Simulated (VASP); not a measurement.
```
TiSe
1.0
    4.31588     0.00000     0.00000
   -2.15794     3.73767     0.00000
    0.00000     0.00000     7.06842
Ti Se
2 2
Direct
  0.66667   0.33333   0.00000
  0.33333   0.66667   0.50000
  0.66667   0.33333   0.62520
  0.33333   0.66667   0.12520
```

The base run (VASP): PBE GGA, plane waves, VASP's PBE PAW potentials (set 64). Settings: 400 eV cut-off, 6×6×3 Γ-centred mesh, Gaussian smearing of 0.050 eV, potentials Ti_sv Se, ALGO = Normal, no spin polarisation (a magnetic state was not tried).

One setting is varied; ΔE counts from the base run. The base run took about 30 core-seconds. Times come from single runs on busy shared machines, so they are rough: good to a factor of about 2.

```json
[
 {"setting": "base run", "cost over the base run": "reference", "electronic steps": "15", "ΔE (meV/atom)": "0.0"},
 {"setting": "ALGO = Conjugate", "cost over the base run": "about 2 times", "electronic steps": "42", "ΔE (meV/atom)": "0.0"},
 {"setting": "ALGO = All", "cost over the base run": "about 3 times", "electronic steps": "42", "ΔE (meV/atom)": "0.0"},
 {"setting": "ALGO = Fast", "cost over the base run": "about 3 times", "electronic steps": "49", "ΔE (meV/atom)": "0.0"}
]
```

Left out are runs that failed, have no time on record or changed the cell.

The structure was generated: TiSe was put into the wurtzite type (P6_3mc), which need not be its known phase. The cell was not relaxed at this level.
